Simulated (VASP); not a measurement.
# LaS2 (R-3m) in VASP: notebook, part 2 of 3

VASP 6.6.1. The steps go on from the part before.

## 3. Single point, PBEsol (24.89 Å³/atom)

This run uses another cell than the first one, of 24.89 Å³/atom.

The input, INCAR:

```
ALGO = Normal ; EDIFF = 1E-6
ENCUT = 520 ; GGA = PS
ISIF = 2 ; ISMEAR = 0
LASPH = T ; LCHARG = F
LREAL = F ; LWAVE = F
NBANDS = 18 ; NELM = 60
PREC = Accurate ; SIGMA = 0.05
```

The input, KPOINTS:

```
k-points
0
Gamma
  8 8 8
```

The input, POSCAR:

```
LaS2
1.0
    2.3622963069      1.3638724086      3.8627774763
   -2.3622963069      1.3638724086      3.8627774763
    0.0000000000     -2.7277448174      3.8627774762
La S
1 2
Direct
    0.0000000000      0.0000000000      0.0000000000
    0.2498612488      0.2498612488      0.2498612488
    0.7501387512      0.7501387512      0.7501387512
```

Potentials or basis: VASP PAW PBE potentials, release 64 (La, S).

Command:

```
> cat potpaw_PBE.64/La/POTCAR potpaw_PBE.64/S/POTCAR > POTCAR
> mpirun -np 1 vasp_std > vasp.out
```

OUTCAR:

```text
EDIFF = 1E-6
   ENCUT = 520
   GGA = PS
   ISIF = 2
   ISMEAR = 0
   LASPH = T
   LREAL = F
   NELM = 60
   PREC = Accurate

 ion  position               nearest neighbor table
   1  0.000  0.000  0.000-   3 2.89   2 2.89   3 2.89   3 2.89   2 2.89   2 2.89   3 2.90   2 2.90

   2  0.250  0.250  0.250-   1 2.89   1 2.89   1 2.89   1 2.90
   3  0.750  0.750  0.750-   1 2.89   1 2.89   1 2.89   1 2.90

  LATTYP: Found a trigonal (rhomboedric) cell.
 ALAT       =     4.7288097466
 COS(alpha) =     0.5008913982

  Lattice vectors:

 A1 = (   2.3622963069,   1.3638724086,   3.8627774763)
 A2 = (  -2.3622963069,   1.3638724086,   3.8627774763)
 A3 = (   0.0000000000,  -2.7277448174,   3.8627774762)

Analysis of symmetry for initial positions (statically):
=====================================================================
 Subroutine PRICEL returns:
 Original cell was already a primitive cell.

 Routine SETGRP: Setting up the symmetry group for a
 trigonal (rhombohedral) supercell.

 Subroutine GETGRP returns: Found 12 space group operations
 (whereof 12 operations were pure point group operations)
 out of a pool of 12 trial point group operations.

The static configuration has the point symmetry D_3d.

Analysis of symmetry for dynamics (positions and initial velocities):
=====================================================================
 Subroutine PRICEL returns:
 Original cell was already a primitive cell.

 Routine SETGRP: Setting up the symmetry group for a
 trigonal (rhombohedral) supercell.

 Subroutine GETGRP returns: Found 12 space group operations
 (whereof 12 operations were pure point group operations)
 out of a pool of 12 trial point group operations.

The dynamic configuration has the point symmetry D_3d.

 Subroutine INISYM returns: Found 12 space group operations
 (whereof 12 operations are pure point group operations),
 and found     1 'primitive' translations

----------------------------------------------------------------------------------------

                                     Primitive cell

  volume of cell :      74.6722

  direct lattice vectors                    reciprocal lattice vectors
     2.362296307  1.363872409  3.862777476     0.211658461  0.122201069  0.086293693
    -2.362296307  1.363872409  3.862777476    -0.211658461  0.122201069  0.086293693
     0.000000000 -2.727744817  3.862777476     0.000000000 -0.244402139  0.086293693

  length of vectors
     4.728809747  4.728809747  4.728809747     0.259189133  0.259189133  0.259189133

  position of ions in fractional coordinates (direct lattice)
     0.000000000  0.000000000  0.000000000
     0.249861249  0.249861249  0.249861249
     0.750138751  0.750138751  0.750138751

  ion indices of the primitive-cell ions
   primitive index   ion index
                 1           1
                 2           2
                 3           3

----------------------------------------------------------------------------------------

 KPOINTS: k-points

Automatic generation of k-mesh.
 Grid dimensions read from file:
 generate k-points for:    8    8    8

 Generating k-lattice:

  Cartesian coordinates                     Fractional coordinates (reciprocal lattice)
     0.026457308  0.015275134  0.010786712     0.125000000  0.000000000  0.000000000
    -0.026457308  0.015275134  0.010786712     0.000000000  0.125000000  0.000000000
     0.000000000 -0.030550267  0.010786712     0.000000000  0.000000000  0.125000000

  Length of vectors
     0.032398642  0.032398642  0.032398642

  Shift w.r.t. Gamma in fractional coordinates (k-lattice)
     0.000000000  0.000000000  0.000000000

 Subroutine IBZKPT returns following result:
 ===========================================

 Found     65 irreducible k-points:

 Following reciprocal coordinates:
            Coordinates               Weight
  0.000000  0.000000  0.000000      1.000000
  0.125000 -0.000000  0.000000      6.000000
  0.250000 -0.000000  0.000000      6.000000
  0.375000 -0.000000 -0.000000      6.000000
  0.500000 -0.000000  0.000000      3.000000
  0.125000  0.125000  0.000000      6.000000
[... 16 lines left out ...]
  0.250000  0.125000  0.125000      6.000000
  0.375000  0.125000  0.125000      6.000000
 [... further k-points ...]
   k-points           NKPTS =     65   k-points in BZ     NKDIM =     65   number of bands    NBANDS=     18
   number of dos      NEDOS =    301   number of ions     NIONS =      3
   total plane-waves  NPLWV =  46656
   dimension x,y,z NGX =    36 NGY =   36 NGZ =   36
   dimension x,y,z NGXF=    72 NGYF=   72 NGZF=   72
   ions per type =               1   2
   NGX,Y,Z   is equivalent  to a cutoff of  12.66, 12.66, 12.66 a.u.
   NGXF,Y,Z  is equivalent  to a cutoff of  25.31, 25.31, 25.31 a.u.
 SYSTEM =  unknown system
   PREC   = accura    normal or accurate (medium, high low for compatibility)
   ISTART =      0    job   : 0-new  1-cont  2-samecut
   ICHARG =      2    charge: 1-file 2-atom 10-const
   ISPIN  =      1    spin polarized calculation?
   LNONCOLLINEAR =      F non collinear calculations
   LSORBIT =      F    spin-orbit coupling
   LASPH  =      T    aspherical Exc in radial PAW
   ENCUT  =  520.0 eV  38.22 Ry    6.18 a.u.   8.79  8.79  8.79*2*pi/ulx,y,z
   NELM   =     60;   NELMIN=  2; NELMDL= -5     # of ELM steps
   EDIFF  = 0.1E-05   stopping-criterion for ELM
   LREAL  =      F    real-space projection
   EDIFFG = 0.1E-04   stopping-criterion for IOM
   NSW    =      0    number of steps for IOM
   IBRION =     -1    ionic relax: 0-MD 1-quasi-New 2-CG
   NFREE  =      0    steps in history (QN), initial steepest desc. (CG)
   ISIF   =      2    stress and relaxation
   ISYM   =      2    0-nonsym 1-usesym 2-fastsym
   POTIM  = 0.5000    time-step for ionic-motion
   TEBEG  =    0.0;   TEEND  =   0.0 temperature during run
   PSTRESS=    0.0 pullay stress
   NELECT =      23.0000    total number of electrons
   NUPDOWN=      -1.0000    fix difference up-down
   EMIN   =  10.00;   EMAX   =-10.00  energy-range for DOS
   EFERMI =   0.00;   METHOD = LEGACY
   ISMEAR =     0;   SIGMA  =   0.05  broadening in eV -4-tet -1-fermi 0-gaus
   EFERMI_NEDOS =   21; number of points for ismear=-14 and -15
   IALGO  =     38    algorithm
   IMIX   =      4    mixing-type and parameters
     AMIX     =   0.40;   BMIX     =  1.00
     AMIX_MAG =   1.60;   BMIX_MAG =  1.00
  volume/ion in A,a.u.               =      24.89       167.97
  Fermi-wavevector in a.u.,A,eV,Ry     =   1.105599  2.089280 16.631079  1.222350
  Thomas-Fermi vector in A             =   2.242089
   LORBIT       =      0    0 simple, 1 ext, 2 COOP (PROOUT), +10 PAW based schemes
   GGA     = PS    functional components
   LHFCALC =     F    Hartree Fock is set to
   AEXX    =    0.0000 exact exchange contribution
   IVDW    =     0    specifies the selected vdW correction
   LEPSILON=     F    determine dielectric tensor
   LRPA    =     F    only Hartree local field effects (RPA)
 non-spin polarized calculation
 Gauss-broadening in eV      SIGMA  =   0.05
  energy-cutoff  :      520.00
  volume of cell :       74.67
 maximum number of plane-waves:      2044
   NGX = 17   NGY = 17   NGZ = 17

 number of electron      22.9999999 magnetization

 Free energy of the ion-electron system (eV)
  ---------------------------------------------------
  ext. energy  EPLUGINS =         0.00000000
  ---------------------------------------------------
  free energy    TOTEN  =       -18.72042441 eV

  energy without entropy =      -18.71273105  energy(sigma->0) =      -18.71657773

 E-fermi :   4.9901     XC(G=0):  -9.6932

 val. band max:        4.9889329315   @ k =  -0.2500   0.2500   0.1250
 cond. band min:       5.0032317870   @ k =  -0.2500   0.3750   0.1250
 fundamental gap:      0.0142988555
 Fermi energy:         4.9900962621

 k-point     1 :       0.0000    0.0000    0.0000
  band No.  band energies     occupation
      1     -25.9770      2.00000
      2      -9.7421      2.00000
      3      -9.7416      2.00000
      4      -9.7416      2.00000
      5      -7.0239      2.00000
      6      -5.2282      2.00000
[... 10 lines left out ...]
     17       9.0133      0.00000
     18       9.2276      0.00000
[... 466 lines left out ...]
      2     -10.2155      2.00000
      3      -9.8586      2.00000
      4      -9.7757      2.00000
      5      -6.1947      2.00000
      6      -5.5339      2.00000
[... 10 lines left out ...]
     17       9.0356      0.00000
     18       9.0427      0.00000

 [... further k-points ...]

------------------------ aborting loop because EDIFF is reached ----------------------------------------

  FORCE on cell =-STRESS in cart. coord.  units (eV):
  Direction    XX          YY          ZZ          XY          YZ          ZX
  --------------------------------------------------------------------------------------
  -------------------------------------------------------------------------------------
  Total        0.6344077      0.6344077      0.6209673      0.0000000      0.0000000      0.0000000
  in kB       13.6119388     13.6119388     13.3235597      0.0000000      0.0000000      0.0000000
  external PRESSURE =      13.5158125 kB  Pullay stress =       0.0000000 kB

 VOLUME and BASIS-vectors are now :
 -----------------------------------------------------------------------------
  energy-cutoff  :      520.00
  volume of cell :       74.67
      direct lattice vectors                 reciprocal lattice vectors
     2.362296307  1.363872409  3.862777476     0.211658461  0.122201069  0.086293693
    -2.362296307  1.363872409  3.862777476    -0.211658461  0.122201069  0.086293693
     0.000000000 -2.727744817  3.862777476     0.000000000 -0.244402139  0.086293693

 POSITION                                       TOTAL-FORCE (eV/Angst)
 -----------------------------------------------------------------------------------
      0.00000      0.00000      0.00000         0.000000      0.000000     -0.000000
      0.00000     -0.00000      2.89548        -0.000000     -0.000000      0.000919
      0.00000     -0.00000      8.69286        -0.000000      0.000000     -0.000919
 -----------------------------------------------------------------------------------
    total drift:                               -0.000000      0.000000     -0.000000

  FREE ENERGIE OF THE ION-ELECTRON SYSTEM (eV)
  ---------------------------------------------------
  free  energy   TOTEN  =       -18.7204244132 eV

  energy  without entropy=      -18.7127310497  energy(sigma->0) =      -18.71657773
```

Run time: 2.6 min. Hardware: 1 thread of Intel Xeon Platinum 8175M at 2.50GHz (Skylake/Cascade Lake), shared host; peak memory 0.27 GiB.

Results:

```yaml
Free_energy: -18.7204 eV
Pressure: 1.4 GPa
Band_gap_on_the_k_mesh: zero (an odd number of electrons rules out a gap without spin polarisation)
```

Levels at points of the mesh, in eV from the Fermi level:
```
           k point  band 9  band 10  band 11  band 12  band 13  band 14  band 15  band 16
(0.00, 0.00, 0.00)   -3.29     0.07     0.07     0.07     3.04     3.04     4.02     4.02
(0.50, 0.00, 0.00)   -1.45    -1.40    -0.88    -0.87     3.55     3.86     3.87     3.87
(0.50, 0.50, 0.00)   -1.94    -0.42    -0.41     0.43     3.26     3.56     3.84     3.84
(0.50, 0.50, 0.50)   -1.45    -1.40    -0.88    -0.88     3.55     3.85     3.87     3.87
```

Caveat: the PAW data sets were made with another functional, which shifts forces and pressure a little; spin-orbit coupling is left out, which moves the levels of the heavy elements.

## 4. Single point, PBEsol

This run uses another cell than the first one, of 25.40 Å³/atom.

The input, INCAR:

```
PREC = Accurate
ENCUT = 520
EDIFF = 1E-6
ISMEAR = 0
SIGMA = 0.05
LREAL = False
LASPH = True
NELM = 60
ALGO = Normal
ISIF = 2
LWAVE = False
LCHARG = True
GGA = PS
LELF = True
LVHAR = True
NBANDS = 18
```

The input, KPOINTS:

```
Automatic mesh
0
Gamma
  8 8 8
```

The input, POSCAR:

```
LaS2
1.0
    2.3782582526      1.3730880423      3.8888781158
   -2.3782582526      1.3730880423      3.8888781158
    0.0000000000     -2.7461760847      3.8888781158
La S
1 2
Direct
    0.0000000000      0.0000000000      0.0000000000
    0.2498612488      0.2498612488      0.2498612488
    0.7501387512      0.7501387512      0.7501387512
```

Command:

```
> cat potpaw_PBE.64/La/POTCAR potpaw_PBE.64/S/POTCAR > POTCAR
> mpirun -np 1 vasp_std > vasp.out
```

It took 2.8 min on 1 thread of Intel Xeon Platinum 8175M at 2.50GHz (Skylake/Cascade Lake), shared host; peak memory 0.27 GiB.

Results (log left out):

| Item | Value |
| --- | --- |
| Free energy | -18.7270 eV |
| Pressure | 0.0 GPa |
| Band gap on the k mesh | zero (an odd number of electrons rules out a gap without spin polarisation) |

Levels at points of the mesh, in eV from the Fermi level:
```
           k point  band 10  band 11  band 12  band 13  band 14  band 15
(0.00, 0.00, 0.00)     0.07     0.07     0.08     3.06     3.06     3.94
(0.50, 0.00, 0.00)    -1.36    -0.86    -0.85     3.50     3.79     3.79
(0.50, 0.50, 0.00)    -0.40    -0.39     0.43     3.26     3.51     3.77
(0.50, 0.50, 0.50)    -1.37    -0.86    -0.86     3.50     3.79     3.79
```

Caveat: the PAW data sets were made with another functional, which shifts forces and pressure a little; spin-orbit coupling is left out, which moves the levels of the heavy elements.

(Part 2 of 3 ends here.)
